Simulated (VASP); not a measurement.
```xyz
2
Lattice="1.5744 -2.7270 0.0000 1.5744 2.7270 0.0000 0.0000 0.0000 4.9684" Properties=species:S:1:pos:R:3 pbc="T T T"
Hf     1.5744     0.9090     1.2421
Hf     1.5744    -0.9090     3.7263
```

The numbers are results of r2SCAN meta-GGA, VASP's PBE PAW potentials (set 64) (plane waves; VASP), not measurements. Numerical set-up: 500 eV cut-off, 13×13×8 Γ-centred mesh, first-order Methfessel-Paxton smearing of 0.10 eV, potentials Hf_pv.

Energy and stress use the plane-wave basis of the starting cell. That cell is already compressed, at a computed pressure of about 5 GPa, so changes from it aren't those from zero pressure.

Problem. The ions, cell shape and volume at an external pressure of 10.0 GPa are relaxed. Which structure does the run end with?

Solution. 
```xyz
2
Lattice="1.5543 -2.6921 0.0000 1.5543 2.6921 0.0000 0.0000 0.0000 4.9155" Properties=species:S:1:pos:R:3 pbc="T T T"
Hf     1.5543     0.8974     1.2289
Hf     1.5543    -0.8974     3.6866
```
Space group P6_3/mmc (194), at a tolerance of 0.03 Å.

Problem. How do energy and volume change from the first to the last step?

Solution. The energy (σ→0) changes by +35.5 meV/atom and the volume by -3.6 %, in 5 ionic steps.

The crystal is elemental Hf in the hcp structure. This run relaxes it under an external pressure of 10 GPa. Symmetry was kept, so distortions that lower it aren't found.
